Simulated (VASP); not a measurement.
Output of a VASP run:

**OSZICAR**
```
...
RMM:   2    -0.221435494598E+03   -0.29766E-01   -0.41793E-01   652   0.113E+00    0.225E-01
RMM:   3    -0.221443451258E+03   -0.79567E-02   -0.90572E-02   756   0.475E-01    0.259E-01
RMM:   4    -0.221443519345E+03   -0.68087E-04   -0.10277E-02   697   0.159E-01    0.182E-01
RMM:   5    -0.221443410393E+03    0.10895E-03   -0.35645E-03   671   0.859E-02    0.698E-02
RMM:   6    -0.221443523967E+03   -0.11357E-03   -0.84225E-04   734   0.405E-02    0.394E-02
RMM:   7    -0.221443415327E+03    0.10864E-03   -0.34138E-04   627   0.223E-02    0.226E-02
RMM:   8    -0.221443433351E+03   -0.18024E-04   -0.44147E-04   635   0.206E-02    0.128E-02
RMM:   9    -0.221443424423E+03    0.89276E-05   -0.51359E-05   506   0.109E-02
   3 F= -.22144342E+03 E0= -.22144342E+03  d E =-.110993E+00  mag=     1.0000
       N       E                     dE             d eps       ncg     rms          rms(c)
DAV:   1    -0.221443515673E+03   -0.82323E-04   -0.47262E-02   752   0.376E-01    0.957E-02
RMM:   2    -0.221443762982E+03   -0.24731E-03   -0.34794E-03   652   0.103E-01    0.198E-02
RMM:   3    -0.221443832720E+03   -0.69739E-04   -0.76528E-04   743   0.436E-02    0.221E-02
RMM:   4    -0.221443835446E+03   -0.27261E-05   -0.93192E-05   560   0.148E-02
   4 F= -.22144384E+03 E0= -.22144383E+03  d E =-.111404E+00  mag=     1.0000
       N       E                     dE             d eps       ncg     rms          rms(c)
DAV:   1    -0.221452432839E+03   -0.86001E-02   -0.14376E-01   688   0.652E-01    0.143E-01
RMM:   2    -0.221452909409E+03   -0.47657E-03   -0.13283E-02   676   0.179E-01    0.576E-02
RMM:   3    -0.221453156943E+03   -0.24753E-03   -0.31678E-03   776   0.727E-02    0.470E-02
RMM:   4    -0.221453130708E+03    0.26235E-04   -0.22854E-04   655   0.245E-02    0.310E-02
RMM:   5    -0.221453140498E+03   -0.97902E-05   -0.19086E-04   629   0.170E-02    0.123E-02
RMM:   6    -0.221453136617E+03    0.38812E-05   -0.22212E-05   417   0.754E-03
   5 F= -.22145314E+03 E0= -.22145313E+03  d E =-.930117E-02  mag=     1.0000
       N       E                     dE             d eps       ncg     rms          rms(c)
DAV:   1    -0.221456960142E+03   -0.38196E-02   -0.36573E-01   670   0.104E+00    0.248E-01
RMM:   2    -0.221458242072E+03   -0.12819E-02   -0.32490E-02   668   0.287E-01    0.854E-02
RMM:   3    -0.221458883464E+03   -0.64139E-03   -0.80598E-03   778   0.117E-01    0.694E-02
RMM:   4    -0.221458815997E+03    0.67467E-04   -0.57459E-04   675   0.392E-02    0.465E-02
RMM:   5    -0.221458844886E+03   -0.28889E-04   -0.63420E-04   673   0.307E-02    0.204E-02
RMM:   6    -0.221458823998E+03    0.20888E-04   -0.61749E-05   522   0.132E-02    0.141E-02
RMM:   7    -0.221458810538E+03    0.13461E-04   -0.13636E-04   587   0.111E-02    0.632E-03
RMM:   8    -0.221458810308E+03    0.22965E-06   -0.12784E-05   367   0.520E-03
   6 F= -.22145881E+03 E0= -.22145881E+03  d E =-.149749E-01  mag=     1.0000
       N       E                     dE             d eps       ncg     rms          rms(c)
DAV:   1    -0.221459681873E+03   -0.87133E-03   -0.95106E-02   704   0.568E-01    0.138E-01
RMM:   2    -0.221460233217E+03   -0.55134E-03   -0.68846E-03   654   0.157E-01    0.242E-02
RMM:   3    -0.221460367283E+03   -0.13407E-03   -0.13632E-03   743   0.655E-02    0.382E-02
RMM:   4    -0.221460367600E+03   -0.31670E-06   -0.16067E-04   653   0.216E-02    0.266E-02
RMM:   5    -0.221460365048E+03    0.25525E-05   -0.68715E-05   559   0.122E-02
   7 F= -.22146037E+03 E0= -.22146036E+03  d E =-.155474E-02  mag=     1.0000
```

OUTCAR:
```
------------------------ aborting loop because EDIFF is reached ----------------------------------------
  FORCE on cell =-STRESS in cart. coord.  units (eV):
  Direction    XX          YY          ZZ          XY          YZ          ZX
  --------------------------------------------------------------------------------------
  Total       -4.0080190     -4.0049374     -3.9825512      0.0150026     -0.0062936      0.0049239
  in kB       -4.2952275     -4.2919251     -4.2679347      0.0160776     -0.0067446      0.0052767
  external PRESSURE =      -4.2850291 kB  Pullay stress =       0.0000000 kB
  volume of cell :     1495.04
      direct lattice vectors                 reciprocal lattice vectors
     0.000000000  9.075587101  9.075587101    -0.055092855  0.055092855  0.055092855
     9.075587101  0.000000000  9.075587101     0.055092855 -0.055092855  0.055092855
     9.075587101  9.075587101  0.000000000     0.055092855  0.055092855 -0.055092855
 POSITION                                       TOTAL-FORCE (eV/Angst)
 -----------------------------------------------------------------------------------
      0.00262      9.07299      9.07358         0.004249     -0.002393      0.001424
      3.00023     12.06586      9.07513         0.002390      0.005219      0.004233
     15.15450      6.08192      9.07730         0.001528     -0.010234     -0.000938
      3.00348      9.07421     12.07590         0.001980     -0.000263      0.004979
      6.06668     12.08989     12.09039         0.007899     -0.005051     -0.001426
      9.07592     15.15289     12.06751         0.003758     -0.001428      0.007975
     15.15291      9.07620      6.08551         0.005795     -0.003285     -0.006899
      9.07607     12.06487     15.15413        -0.000935      0.005494     -0.000804
     12.08794      6.06187      6.06439        -0.007164     -0.002366      0.002238
      0.00321      2.99770      2.99704         0.001813     -0.005561     -0.000202
     12.08781      6.06022     12.08724        -0.000994      0.002767     -0.000088
      6.08625      9.07725      3.00224        -0.003935      0.000761      0.004488
     12.08669     12.08159      6.06638         0.000321     -0.003550      0.002157
      6.05946      6.06422      6.06506         0.006370      0.000915      0.006045
      9.07994      9.07109      9.07112         0.009747     -0.000222      0.005542
      9.06861      9.06313      6.08846         0.014572      0.010841     -0.005985
      6.08177      2.99820      9.07712        -0.001274     -0.000257      0.002225
      9.06545      6.08482      9.06941         0.015112     -0.002032      0.005638
     12.06805      9.06026      9.08144        -0.009677      0.014183      0.000460
      9.07341     15.14842      6.07575         0.002102     -0.002196     -0.001014
      2.99717      9.07302      6.08566         0.002513     -0.005149     -0.007236
      6.06431     12.08563      6.06586         0.005707     -0.001049      0.005338
     12.07161     15.15029      9.07529         0.004773     -0.002691      0.001466
      6.09985      9.08814      9.09474        -0.014331     -0.016718     -0.013099
      9.08683     12.05379      9.07182        -0.010610      0.012444      0.002341
      6.06622      6.06544     12.08757         0.002340      0.002678      0.001223
      9.09219      9.07707     12.05833        -0.014343     -0.006910      0.010146
     12.09078     12.08824     12.08825         0.000332     -0.008977     -0.001566
      3.01972      3.02016      3.02025         0.000242      0.001861     -0.002009
      6.05400      6.05503      3.02010         0.001599      0.002894     -0.000743
      9.07120      9.07583      2.98174         0.003279      0.006487      0.012978
      6.05405      3.02095      6.05443         0.001815     -0.000059      0.001063
      9.07507      6.03973      6.03957        -0.001538     -0.004260     -0.006904
     12.10818      9.07583      6.03983         0.015587      0.000053     -0.009002
      9.07215      2.98680      9.07640         0.003168      0.003985     -0.003865
     12.10772      6.03746      9.07537         0.012147     -0.001710     -0.000761
     15.15869      9.07299      9.06957         0.010174      0.012952      0.005386
      3.01991      6.05555      6.05480        -0.000304      0.000794     -0.000891
      6.03883      9.07572      6.04158        -0.006816      0.001383     -0.014328
      9.07532     12.10969      6.03965        -0.001683      0.015457     -0.006726
      6.03771      6.04300      9.07527        -0.007957     -0.014092     -0.003874
     12.11194     12.10910      9.07544         0.002179      0.014415     -0.001413
      9.07511      6.04209     12.10974         0.000651     -0.011719      0.010165
     12.11234      9.07526     12.11021        -0.000639      0.001773      0.005963
     15.13035     12.09625     12.09548        -0.000865      0.000016     -0.001002
      2.99207      9.07946      9.07483        -0.006405     -0.006257     -0.000114
      6.04207     12.11376      9.07625        -0.013923      0.004989     -0.000511
      9.07750     15.16308      9.07598        -0.009131     -0.007395     -0.006596
      6.04209      9.07675     12.11336        -0.013584      0.002310     -0.000564
      9.07563     12.11126     12.11003        -0.001547      0.005505      0.006490
     12.09599     15.13155     12.09579        -0.002061     -0.000833     -0.000788
      9.07634      9.07858     15.16111        -0.008606     -0.004319     -0.011193
     12.09598     12.09809     15.12952        -0.003884     -0.000358     -0.000512
     15.13191     15.13077     15.12968        -0.001937      0.001159      0.001095
 -----------------------------------------------------------------------------------
    total drift:                               -0.005925      0.004198     -0.002642
...
```
(Selected blocks of OUTCAR.)

### POSCAR
```
Sn28Se26
1
    0.0000000000     9.0755871008     9.0755871008
    9.0755871008     0.0000000000     9.0755871008
    9.0755871008     9.0755871008     0.0000000000
Sn Se
28 26
Direct
  0.0000000000   0.0000000000   0.0000000000
  0.0000000000   0.0000000000   0.3333330000
  0.0000000000   0.0000000000   0.6666670000
  0.0000000000   0.3333330000   0.0000000000
  0.0000000000   0.3333330000   0.3333330000
  0.0000000000   0.3333330000   0.6666670000
  0.0000000000   0.6666670000   0.0000000000
  0.0000000000   0.6666670000   0.3333330000
  0.0000000000   0.6666670000   0.6666670000
  0.3333330000   0.0000000000   0.0000000000
  0.3333330000   0.0000000000   0.3333330000
  0.3333330000   0.0000000000   0.6666670000
  0.3333330000   0.3333330000   0.0000000000
  0.3333330000   0.3333330000   0.3333330000
  0.4991400000   0.4984400000   0.5005470000
  0.3313740000   0.3321880000   0.6645090000
  0.3333330000   0.6666670000   0.0000000000
  0.3323730000   0.6651340000   0.3319060000
  0.3318970000   0.6698490000   0.6635830000
  0.6666670000   0.0000000000   0.0000000000
  0.6666670000   0.0000000000   0.3333330000
  0.6666670000   0.0000000000   0.6666670000
  0.6666670000   0.3333330000   0.0000000000
  0.6685580000   0.3358680000   0.3357410000
  0.6652610000   0.3349540000   0.6675230000
  0.6666670000   0.6666670000   0.0000000000
  0.6665640000   0.6697810000   0.3351450000
  0.6666670000   0.6666670000   0.6666670000
  0.1666670000   0.1666670000   0.1666670000
  0.1666670000   0.1666670000   0.5000000000
  0.1666670000   0.1666670000   0.8333330000
  0.1666670000   0.5000000000   0.1666670000
  0.1666670000   0.5000000000   0.5000000000
  0.1666670000   0.5000000000   0.8333330000
  0.1666670000   0.8333330000   0.1666670000
  0.1666670000   0.8333330000   0.5000000000
  0.1666670000   0.8333330000   0.8333330000
  0.5000000000   0.1666670000   0.1666670000
  0.5000000000   0.1666670000   0.5000000000
  0.5000000000   0.1666670000   0.8333330000
  0.5000000000   0.5000000000   0.1666670000
  0.5000000000   0.5000000000   0.8333330000
  0.5000000000   0.8333330000   0.1666670000
  0.5000000000   0.8333330000   0.5000000000
  0.5000000000   0.8333330000   0.8333330000
  0.8333330000   0.1666670000   0.1666670000
  0.8333330000   0.1666670000   0.5000000000
  0.8333330000   0.1666670000   0.8333330000
  0.8333330000   0.5000000000   0.1666670000
  0.8333330000   0.5000000000   0.5000000000
  0.8333330000   0.5000000000   0.8333330000
  0.8333330000   0.8333330000   0.1666670000
  0.8333330000   0.8333330000   0.5000000000
  0.8333330000   0.8333330000   0.8333330000
```

Problem. Write an INCAR and KPOINTS that could have produced this output.

Solution. Several could match; the one computed here: the input of the run itself, PBE GGA, plane waves, VASP's PBE PAW potentials (set 64).

### KPOINTS
```
Automatic mesh
0
Gamma
1 1 1
0 0 0
```

INCAR:
```
NSW = 60
ISIF = 2   # forces and stress, cell fixed
ISYM = 0
LREAL = Auto   # projection in real space or not
LCHARG = .FALSE.
PREC = Normal
NELMIN = 4
GGA = PE   # PBE
LWAVE = .FALSE.
ISPIN = 2   # spin-polarised
ALGO = Fast   # Davidson, then RMM-DIIS
LASPH = .TRUE.
ENCUT = 400
ISMEAR = 0   # Gaussian
LMAXMIX = 4
SYSTEM = Sn28Se26
EDIFF = 1E-5
SIGMA = 0.05   # width (eV)
NELM = 100   # most electronic steps
NELECT = 269.0
NUPDOWN = 1
LORBIT = 10
EDIFFG = -0.03   # ionic stop
IBRION = 2   # conjugate gradients
```

POTCAR, in this order: Sn Se (PBE.64 set). Program: vasp_gam. The INCAR's line for the spin-polarised start is left out here.

The cell is charged, with a uniform compensating background. The supercell is sampled at Γ alone, which is coarse: total energies, pressure and levels can be off, energies of defects by several tenths of an eV. The run has a spin-polarised start.

The cell is a supercell with a defect, built from a database entry that may be metastable or hypothetical: Sn_Se, charge -1.
